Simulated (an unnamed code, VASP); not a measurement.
# Cross-check of TiSe2 between VASP and the unnamed code, part 2 of 3

One calculation is typed for both programs; each brings its own data sets. How far apart do they land? The cell is taken from a series of runs on this material, whose earlier steps may have relaxed, scaled, displaced or heated it; both programs get it as it stands.

VASP 6.6.1 and the unnamed code.

So far: Set-up; the unnamed code: zone-centre phonons, PBE, pair 1.

### 3. VASP: zone-centre phonons, PBE, pair 1

Level of this step: PBE, no spin polarisation; plane waves and PAW (Ti_sv, Se) (VASP).

The same cell, functional and mesh now go to VASP, with its own data sets.

Lines of VASP's logs that name or quote its potential files are left out.

Input file INCAR:

```
SYSTEM = TiSe2
PREC = Accurate
ENCUT = 500
EDIFF = 1E-08
NELM = 120
ISMEAR = 0
SIGMA = 0.01
LREAL = .FALSE.
ALGO = Normal
GGA = PE
NBANDS = 18
LASPH = .TRUE.
LORBIT = 11
LWAVE = .FALSE.
LCHARG = .FALSE.
ISIF = 2
IBRION = 8
GGA_COMPAT = .FALSE.
EFERMI = MIDGAP
NELMDL = -8
KPAR = 2
```

Input file POSCAR:

```
TiSe2
1.0
    3.4236962725      0.0000000000      0.0000000000
   -1.7118481363      3.0255183131      0.0000000000
    0.0000000000      0.0000000000     30.4600000000
Ti Se
1 2
Direct
    0.3344765785      0.6689531569      0.3282994091
    0.6660950441      0.3321900881      0.3817224908
    0.6660950441      0.3321900881      0.2748763273
```

Input file KPOINTS:

```
Automatic mesh
0
Gamma
9 9 1
0 0 0
```

PAW data sets: Ti_sv and Se (PBE family, release 64).

Run with:

```
$ mpirun -np 2 vasp_std
```

Numbers of over 12 decimals in the logs are rounded to 6 here.

Output:

```text
[banner, memory and clock lines left out]
running    2 mpi-ranks, on    1 nodes
 distrk:  each k-point on    1 cores,    2 groups
 distr:  one band on    1 cores,    1 groups

 POSCAR found type information on POSCAR TiSe
 POSCAR found :  2 types and       3 ions
 LDA part: xc-table for (Slater+PW92), standard interpolation
 POSCAR, INCAR and KPOINTS ok, starting setup
 FFT: planning ... GRIDC
 FFT: planning ... GRID_SOFT
 FFT: planning ... GRID
 WAVECAR not read
 entering main loop
       N       E                     dE             d eps       ncg     rms          rms(c)
DAV:   1     0.166575842550E+03    0.16658E+03   -0.10339E+04  1108   0.965E+02
DAV:   2     0.373152071139E+01   -0.16284E+03   -0.15838E+03  1232   0.233E+02
DAV:   3    -0.196769350726E+02   -0.23408E+02   -0.23172E+02  1570   0.819E+01
DAV:   4    -0.207247695606E+02   -0.10478E+01   -0.10447E+01  1222   0.168E+01
DAV:   5    -0.208137146651E+02   -0.88945E-01   -0.88876E-01  1394   0.373E+00
DAV:   6    -0.208146630309E+02   -0.94837E-03   -0.94831E-03  1232   0.465E-01
DAV:   7    -0.208146887501E+02   -0.25719E-04   -0.25719E-04  1386   0.688E-02
DAV:   8    -0.208146889496E+02   -0.19955E-06   -0.19939E-06  1244   0.685E-03    0.121E+01
DAV:   9    -0.200157109286E+02    0.79898E+00   -0.35295E+01  1128   0.435E+01    0.145E+01
DAV:  10    -0.185556290581E+02    0.14601E+01   -0.44867E+01  1208   0.405E+01    0.623E+00
DAV:  11    -0.178251325926E+02    0.73050E+00   -0.31463E+00  1040   0.145E+01    0.119E+00
DAV:  12    -0.178423165530E+02   -0.17184E-01   -0.16689E-01  1212   0.272E+00    0.114E+00
DAV:  13    -0.178323199269E+02    0.99966E-02   -0.45321E-02  1162   0.174E+00    0.245E-01
DAV:  14    -0.178318998039E+02    0.42012E-03   -0.16153E-03  1098   0.311E-01    0.157E-01
[...]
DAV:  24    -0.178317861340E+02   -0.57353E-05   -0.23838E-07   964   0.288E-03    0.241E-04
DAV:  25    -0.178317883899E+02   -0.22559E-05   -0.45015E-08  1038   0.715E-04    0.402E-04
DAV:  26    -0.178317903563E+02   -0.19664E-05   -0.63732E-08   906   0.117E-03    0.108E-04
DAV:  27    -0.178317909364E+02   -0.58017E-06   -0.55599E-09   930   0.305E-04    0.576E-05
DAV:  28    -0.178317912079E+02   -0.27144E-06   -0.76142E-10   816   0.155E-04    0.529E-05
DAV:  29    -0.178317912778E+02   -0.69926E-07    0.55319E-10   676   0.180E-04    0.209E-05
DAV:  30    -0.178317912935E+02   -0.15730E-07    0.10501E-09   528   0.526E-05    0.196E-05
DAV:  31    -0.178317912970E+02   -0.34352E-08    0.11221E-09   540   0.410E-05
   1 F= -.17831791E+02 E0= -.17831791E+02  d E =0.000000E+00
 Linear response reoptimize wavefunctions to high precision
DAV:   1    -0.178317912971E+02   -0.17189E-09    0.11529E-09   570   0.200E-05
DAV:   2    -0.178317912972E+02   -0.29104E-10    0.11662E-09   536   0.828E-06
DAV:   3    -0.178317912971E+02    0.32742E-10    0.11622E-09   522   0.293E-06
 Linear response DOF=           6
 Linear response progress:
  Degree of freedom:   1/  6
       N       E                     dE             d eps       ncg     rms          rms(c)
RMM:   1    -0.719472906779E+00   -0.71947E+00    0.10537E+01  1504   0.131E+02
RMM:   2    -0.693068912661E+00    0.26404E-01   -0.28488E-01  2427   0.427E+00    0.221E-01
RMM:   3    -0.690523691599E+00    0.25452E-02   -0.22019E-02  2762   0.922E-01    0.116E-01
RMM:   4    -0.690700070353E+00   -0.17638E-03   -0.15874E-02  3084   0.477E-01    0.355E-02
RMM:   5    -0.692215516181E+00   -0.15154E-02   -0.97297E-04  3101   0.162E-01    0.144E-02
RMM:   6    -0.692733085597E+00   -0.51757E-03   -0.36541E-04  3160   0.736E-02    0.704E-03
RMM:   7    -0.692738588689E+00   -0.55031E-05   -0.41637E-05  3159   0.312E-02    0.210E-03
RMM:   8    -0.692728360144E+00    0.10229E-04   -0.50968E-05  3457   0.149E-02    0.112E-03
RMM:   9    -0.692768754846E+00   -0.40395E-04   -0.36125E-05  3425   0.673E-03    0.300E-04
RMM:  10    -0.692763377931E+00    0.53769E-05   -0.13182E-05  3522   0.323E-03    0.117E-04
RMM:  11    -0.692763864278E+00   -0.48635E-06   -0.65334E-06  3436   0.175E-03    0.118E-04
RMM:  12    -0.692770202834E+00   -0.63386E-05   -0.62287E-06  3289   0.972E-04    0.633E-05
[...]
Linear response progress:
  Degree of freedom:   2/  6
       N       E                     dE             d eps       ncg     rms          rms(c)
RMM:   1    -0.724225318076E+00   -0.72423E+00    0.10174E+01   915   0.130E+02
RMM:   2    -0.697636046705E+00    0.26589E-01   -0.28712E-01  1484   0.428E+00    0.217E-01
RMM:   3    -0.695187194428E+00    0.24489E-02   -0.21912E-02  1681   0.916E-01    0.114E-01
RMM:   4    -0.695370640228E+00   -0.18345E-03   -0.16036E-02  1854   0.477E-01    0.387E-02
RMM:   5    -0.696243676649E+00   -0.87304E-03   -0.10809E-03  1823   0.167E-01    0.309E-02
RMM:   6    -0.697249735482E+00   -0.10061E-02   -0.32820E-04  1785   0.836E-02    0.108E-02
RMM:   7    -0.697563654113E+00   -0.31392E-03   -0.48772E-05  1877   0.389E-02    0.492E-03
RMM:   8    -0.697412674243E+00    0.15098E-03   -0.18039E-05  1996   0.190E-02    0.113E-03
RMM:   9    -0.697422552738E+00   -0.98785E-05   -0.47018E-06  2061   0.819E-03    0.402E-04
RMM:  10    -0.697426593636E+00   -0.40409E-05   -0.20922E-06  2149   0.401E-03    0.304E-04
RMM:  11    -0.697435732070E+00   -0.91384E-05   -0.13757E-06  1953   0.230E-03    0.945E-05
[...]
RMM:   9    -0.781295950561E+00   -0.31100E-04   -0.28811E-05  2019   0.102E-02    0.890E-04
RMM:  10    -0.781310039991E+00   -0.14089E-04   -0.16152E-05  1969   0.645E-03    0.408E-04
RMM:  11    -0.781339179451E+00   -0.29139E-04   -0.11629E-05  1754   0.535E-03    0.626E-04
RMM:  12    -0.781327577706E+00    0.11602E-04   -0.63943E-06  1831   0.375E-03    0.247E-04
RMM:  13    -0.781320755585E+00    0.68221E-05   -0.48766E-06  1902   0.289E-03    0.161E-04
RMM:  14    -0.781321220781E+00   -0.46520E-06   -0.28077E-06  1813   0.229E-03    0.600E-05
RMM:  15    -0.781319136647E+00    0.20841E-05   -0.13436E-06  1942   0.176E-03    0.788E-05
RMM:  16    -0.781321331183E+00   -0.21945E-05   -0.93473E-07  1863   0.140E-03    0.353E-05
RMM:  17    -0.781321850459E+00   -0.51928E-06   -0.71256E-07  1934   0.114E-03    0.329E-05
RMM:  18    -0.781321464307E+00    0.38615E-06   -0.39249E-07  2006   0.905E-04    0.387E-05
RMM:  19    -0.781321241252E+00    0.22305E-06   -0.18545E-07  1873   0.770E-04    0.326E-05
 first order change of Fermi-energy  -0.23632E-03
 force on displaced ion       1 direction 3 :  -0.000   0.003 -12.527
 Linear response progress:
  Degree of freedom:   4/  6
       N       E                     dE             d eps       ncg     rms          rms(c)
RMM:   1    -0.783582660952E-01   -0.78358E-01   -0.26706E-03  3620   0.142E+00
RMM:   2    -0.741919408000E-01    0.41663E-02   -0.44604E-03  2809   0.362E-01    0.738E-02
RMM:   3    -0.745855249028E-01   -0.39358E-03   -0.11356E-03  3361   0.137E-01    0.444E-02
RMM:   4    -0.751462459025E-01   -0.56072E-03   -0.35448E-04  3285   0.839E-02    0.784E-03
RMM:   5    -0.751120844600E-01    0.34161E-04   -0.10205E-04  3721   0.370E-02    0.504E-03
RMM:   6    -0.751073625142E-01    0.47219E-05   -0.21027E-05  3763   0.161E-02    0.226E-03
RMM:   7    -0.751189589931E-01   -0.11596E-04   -0.54252E-06  3815   0.750E-03    0.124E-03
RMM:   8    -0.751221428688E-01   -0.31839E-05   -0.25377E-06  3710   0.388E-03    0.845E-04
RMM:   9    -0.751246939644E-01   -0.25511E-05    0.12212E-06  3675   0.220E-03    0.259E-04
RMM:  10    -0.751252046381E-01   -0.51067E-06   -0.22977E-07  3901   0.120E-03    0.818E-05
RMM:  11    -0.751250476104E-01    0.15703E-06    0.41664E-07  3932   0.582E-04    0.410E-05
RMM:  12    -0.751249884976E-01    0.59113E-07   -0.18949E-07  3893   0.311E-04    0.197E-05
RMM:  13    -0.751249651835E-01    0.23314E-07    0.95027E-08  3907   0.178E-04    0.227E-05
RMM:  14    -0.751248896360E-01    0.75548E-07   -0.10040E-07  3829   0.101E-04    0.639E-06
RMM:  15    -0.751249070393E-01   -0.17403E-07    0.24271E-08  3944   0.587E-05    0.406E-06
RMM:  16    -0.751249067907E-01    0.24864E-09   -0.16708E-08  4018   0.333E-05    0.385E-06
 first order change of Fermi-energy  -0.34787E-03
 force on displaced ion       2 direction 1 :  -2.208   0.024  -0.004
 Linear response progress:
  Degree of freedom:   5/  6
       N       E                     dE             d eps       ncg     rms          rms(c)
RMM:   1    -0.791145496937E-01   -0.79115E-01   -0.21365E-03  2190   0.142E+00
RMM:   2    -0.747889117628E-01    0.43256E-02   -0.46312E-03  1747   0.364E-01    0.734E-02
RMM:   3    -0.751668859538E-01   -0.37797E-03   -0.11253E-03  2040   0.137E-01    0.441E-02
RMM:   4    -0.757059726240E-01   -0.53909E-03   -0.30409E-04  1983   0.851E-02    0.962E-03
RMM:   5    -0.756944320673E-01    0.11541E-04   -0.92004E-05  2090   0.429E-02    0.937E-03
RMM:   6    -0.756745858875E-01    0.19846E-04   -0.16523E-05  2065   0.211E-02    0.346E-03
RMM:   7    -0.756807386045E-01   -0.61527E-05   -0.36065E-06  2304   0.101E-02    0.189E-03
RMM:   8    -0.756892580360E-01   -0.85194E-05   -0.85734E-07  2263   0.487E-03    0.771E-04
RMM:   9    -0.756922861161E-01   -0.30281E-05    0.24701E-06  2370   0.250E-03    0.374E-04
RMM:  10    -0.756936618404E-01   -0.13757E-05    0.89398E-07  2361   0.121E-03    0.144E-04
RMM:  11    -0.756931445318E-01    0.51731E-06    0.14099E-06  2364   0.640E-04    0.616E-05
RMM:  12    -0.756933620799E-01   -0.21755E-06   -0.72026E-07  2405   0.356E-04    0.204E-05
RMM:  13    -0.756933678606E-01   -0.57806E-08    0.35595E-07  2420   0.193E-04    0.108E-05
RMM:  14    -0.756933979869E-01   -0.30126E-07   -0.14881E-07  2373   0.108E-04    0.770E-06
RMM:  15    -0.756933601785E-01    0.37808E-07    0.86241E-08  2352   0.619E-05    0.288E-06
RMM:  16    -0.756933783928E-01   -0.18214E-07   -0.59833E-08  2409   0.360E-05    0.174E-06
RMM:  17    -0.756933730493E-01    0.53435E-08    0.40220E-08  2318   0.214E-05    0.112E-06
 first order change of Fermi-energy  -0.39900E+00
 force on displaced ion       2 direction 2 :   0.000  -2.502   0.113
 Linear response progress:
  Degree of freedom:   6/  6
       N       E                     dE             d eps       ncg     rms          rms(c)
RMM:   1    -0.129547347752E+00   -0.12955E+00    0.11644E-02  2157   0.156E+00
RMM:   2    -0.124166805823E+00    0.53805E-02   -0.47766E-03  1807   0.363E-01    0.127E-01
RMM:   3    -0.124343013664E+00   -0.17621E-03   -0.97907E-04  1746   0.220E-01    0.124E-01
RMM:   4    -0.124249153018E+00    0.93861E-04   -0.45783E-04  1797   0.161E-01    0.561E-02
RMM:   5    -0.124360272669E+00   -0.11112E-03   -0.19689E-04  2030   0.732E-02    0.182E-02
RMM:   6    -0.124389284479E+00   -0.29012E-04   -0.59865E-05  2167   0.421E-02    0.122E-02
RMM:   7    -0.124375470229E+00    0.13814E-04   -0.16089E-05  2134   0.221E-02    0.406E-03
RMM:   8    -0.124378367633E+00   -0.28974E-05   -0.40225E-06  2244   0.105E-02    0.146E-03
RMM:   9    -0.124379812339E+00   -0.14447E-05   -0.13312E-06  2300   0.489E-03    0.970E-04
RMM:  10    -0.124380885621E+00   -0.10733E-05   -0.13838E-06  2245   0.277E-03    0.289E-04
RMM:  11    -0.124380815575E+00    0.70046E-07   -0.25193E-07  2307   0.134E-03    0.266E-04
RMM:  12    -0.124381055056E+00   -0.23948E-06   -0.10268E-06  2078   0.901E-04    0.135E-04
RMM:  13    -0.124381551439E+00   -0.49638E-06   -0.19356E-07  2109   0.560E-04    0.114E-04
RMM:  14    -0.124381845849E+00   -0.29441E-06   -0.78609E-07  2279   0.327E-04    0.395E-05
RMM:  15    -0.124382016783E+00   -0.17093E-06    0.12463E-07  2265   0.172E-04    0.419E-05
RMM:  16    -0.124382135324E+00   -0.11854E-06   -0.52007E-09  2137   0.137E-04    0.147E-05
RMM:  17    -0.124382131014E+00    0.43106E-08    0.54653E-08  2270   0.760E-05    0.237E-05
 first order change of Fermi-energy   0.84321E+00
 force on displaced ion       2 direction 3 :  -0.000   0.156  -9.746
 Linear response finished
```

OUTCAR, selected parts (step 3):

```text
ion  position               nearest neighbor table
   1  0.334  0.669  0.328-   2 2.57   2 2.57   3 2.57   3 2.57   2 2.58   3 2.58
   2  0.666  0.332  0.382-   1 2.57   1 2.57   1 2.58
   3  0.666  0.332  0.275-   1 2.57   1 2.57   1 2.58

  LATTYP: Found a base centered orthorhombic cell.
 ALAT       =     3.4236962725
 B/A-ratio  =     1.7673987832
 C/A-ratio  =     8.8968172337

 Subroutine GETGRP returns: Found  4 space group operations
 (whereof  2 operations were pure point group operations)

The static configuration has the point symmetry C_1h.
 The point group associated with its full space group is C_2v.

 Found     25 irreducible k-points:

   k-points           NKPTS =     25   k-points in BZ     NKDIM =     25   number of bands    NBANDS=     18

   dimension x,y,z NGX =    28 NGY =   28 NGZ =  224
   dimension x,y,z NGXF=    56 NGYF=   56 NGZF=  448

   ENCUT  =  500.0 eV  36.75 Ry    6.06 a.u.   6.24  6.34 55.54*2*pi/ulx,y,z

   NELECT =      24.0000    total number of electrons

 k-points in reciprocal lattice and weights: Automatic mesh
   0.00000000  0.00000000  0.00000000       0.012
   0.11111111  0.00000000  0.00000000       0.049
   0.22222222  0.00000000  0.00000000       0.049
   0.33333333 -0.00000000  0.00000000       0.049
   0.44444444  0.00000000  0.00000000       0.049
   0.00000000  0.11111111  0.00000000       0.025
   0.11111111  0.11111111  0.00000000       0.049
   0.22222222  0.11111111  0.00000000       0.049
   0.33333333  0.11111111  0.00000000       0.049
[...]
0.00000000  0.44444444  0.00000000       0.025
   0.11111111  0.44444444  0.00000000       0.025

 average (electrostatic) potential at core
       1 -84.8834       2 -61.2156       3 -61.2156

  Total        1.0731212      0.3585368      0.0641770     -0.0000000      0.0000000      0.0000000
  in kB        5.4492213      1.8206202      0.3258854     -0.0000000      0.0000000      0.0000000
  external PRESSURE =       2.5319090 kB  Pullay stress =       0.0000000 kB

  energy-cutoff  :      500.00
  volume of cell :      315.52
      direct lattice vectors                 reciprocal lattice vectors
     3.423696272  0.000000000  0.000000000     0.292081984  0.165260940  0.000000000
    -1.711848136  3.025518313  0.000000000     0.000000000  0.330521880  0.000000000
     0.000000000  0.000000000 30.460000000     0.000000000  0.000000000  0.032829941

 POSITION                                       TOTAL-FORCE (eV/Angst)
 -----------------------------------------------------------------------------------
      0.00000      2.02393     10.00000        -0.000000      0.000759      0.000000
      1.71185      1.00505     11.62727         0.000000     -0.000379      0.023254
      1.71185      1.00505      8.37273         0.000000     -0.000379     -0.023254
 -----------------------------------------------------------------------------------
    total drift:                                0.000000     -0.000151     -0.000001

 Eigenvectors and eigenvalues of the dynamical matrix
 ----------------------------------------------------

   1 f  =    9.126865 THz    57.345783 2PiTHz  304.439441 cm-1    37.745663 meV
             X         Y         Z           dx          dy          dz
      0.000000  2.023930 10.000000    -0.000000    0.000000   -0.876126
      1.711848  1.005047 11.627267     0.000000   -0.007850    0.340793
      1.711848  1.005047  8.372733    -0.000000    0.007850    0.340793

   2 f  =    6.849516 THz    43.036780 2PiTHz  228.475272 cm-1    28.327311 meV
             X         Y         Z           dx          dy          dz
      0.000000  2.023930 10.000000    -0.000000    0.866607   -0.000000
      1.711848  1.005047 11.627267     0.000000   -0.337778    0.101990
      1.711848  1.005047  8.372733     0.000000   -0.337778   -0.101990

   3 f  =    6.503354 THz    40.861778 2PiTHz  216.928540 cm-1    26.895699 meV
             X         Y         Z           dx          dy          dz
      0.000000  2.023930 10.000000    -0.876139   -0.000000    0.000000
      1.711848  1.005047 11.627267     0.340866    0.000000   -0.000000
      1.711848  1.005047  8.372733     0.340866    0.000000    0.000000

   4 f  =    6.392232 THz    40.163577 2PiTHz  213.221904 cm-1    26.436135 meV
             X         Y         Z           dx          dy          dz
      0.000000  2.023930 10.000000     0.000000    0.126214    0.000000
      1.711848  1.005047 11.627267    -0.000000   -0.049366   -0.699713
      1.711848  1.005047  8.372733    -0.000000   -0.049366    0.699713

   5 f  =    2.138294 THz    13.435299 2PiTHz   71.325818 cm-1     8.843270 meV
             X         Y         Z           dx          dy          dz
      0.000000  2.023930 10.000000    -0.000000    0.000000   -0.009920
      1.711848  1.005047 11.627267    -0.000000    0.707063    0.003537
      1.711848  1.005047  8.372733     0.000000   -0.707063    0.003537

   6 f  =    1.960274 THz    12.316767 2PiTHz   65.387714 cm-1     8.107040 meV
             X         Y         Z           dx          dy          dz
      0.000000  2.023930 10.000000     0.000000   -0.000000   -0.000000
      1.711848  1.005047 11.627267     0.707107    0.000000    0.000000
      1.711848  1.005047  8.372733    -0.707107   -0.000000    0.000000

   7 f/i=    0.002104 THz     0.013217 2PiTHz    0.070165 cm-1     0.008699 meV
             X         Y         Z           dx          dy          dz
      0.000000  2.023930 10.000000     0.482058    0.000000    0.000000
      1.711848  1.005047 11.627267     0.619524    0.000000    0.000000
      1.711848  1.005047  8.372733     0.619524    0.000000    0.000000

   8 f/i=    0.003547 THz     0.022289 2PiTHz    0.118330 cm-1     0.014671 meV
             X         Y         Z           dx          dy          dz
      0.000000  2.023930 10.000000     0.000000   -0.482765   -0.000000
      1.711848  1.005047 11.627267     0.000000   -0.619249    0.000148
      1.711848  1.005047  8.372733     0.000000   -0.619249   -0.000148

   9 f/i=    0.003827 THz     0.024046 2PiTHz    0.127654 cm-1     0.015827 meV
             X         Y         Z           dx          dy          dz
      0.000000  2.023930 10.000000     0.000000    0.000000   -0.481979
      1.711848  1.005047 11.627267     0.000000   -0.000282   -0.619555
      1.711848  1.005047  8.372733     0.000000    0.000282   -0.619555

 ELASTIC MODULI CONTR FROM IONIC RELAXATION (kBar)
 Direction    XX          YY          ZZ          XY          YZ          ZX
 --------------------------------------------------------------------------------
 XX         -36.9034    -16.7020    -95.8475      0.0000      0.0000      0.0000
 YY         -16.7020    -32.3779    -94.6787      0.0000      0.0000      0.0000
 ZZ         -95.8475    -94.6787   -354.9738      0.0000      0.0000      0.0000
 XY           0.0000      0.0000      0.0000    -13.6862      0.0000     -0.0000
 YZ           0.0000      0.0000      0.0000      0.0000    -40.9880      0.0000
 ZX           0.0000      0.0000      0.0000     -0.0000      0.0000    -23.8052
 --------------------------------------------------------------------------------
```

### 4. Side by side

Known differences besides the potentials themselves: fixed occupations in the unnamed code, narrow Gaussian smearing in VASP; the unnamed code cuts the interaction across the vacuum, VASP repeats the sheet without a dipole correction; the data sets hold 44 valence electrons in the unnamed code (on its PAW soft_1 files) and 24 in VASP; the cutoff is 420 eV in the unnamed code and 500 eV in VASP. Total energies have different zeros and are not compared.

Both answers:

```csv
quantity,unnamed code,VASP,difference
optical mode 1 (cm⁻¹),64.8,65.4,-0.84 %
optical mode 2 (cm⁻¹),70.9,71.3,-0.65 %
optical mode 3 (cm⁻¹),212.7,213.2,-0.24 %
optical mode 4 (cm⁻¹),215.6,216.9,-0.62 %
optical mode 5 (cm⁻¹),227.6,228.5,-0.38 %
optical mode 6 (cm⁻¹),303.7,304.4,-0.25 %
```

Modes are paired by rising frequency, not by their patterns, so a pair may set unlike modes beside each other; they are those without the splitting of longitudinal modes. Where the cell holds vacuum, a pressure given here is an average over it and none of the material.

[end of part 2 of 3]

[Lines on the potential files, build, host, timing and source positions are cut from VASP's logs without a mark.]

[Logs are printed without paths, hosts, clocks, repeated set-up lines and the standing remarks that a program may print on its own settings, such as how far it seeks lower states.]

[Hosts, paths, dates, database ids (printed as entryN), source tags and the programs' standing remarks are cut or masked in the printed files.]

[VASP runs that did not converge can be left out without a line of their own.]
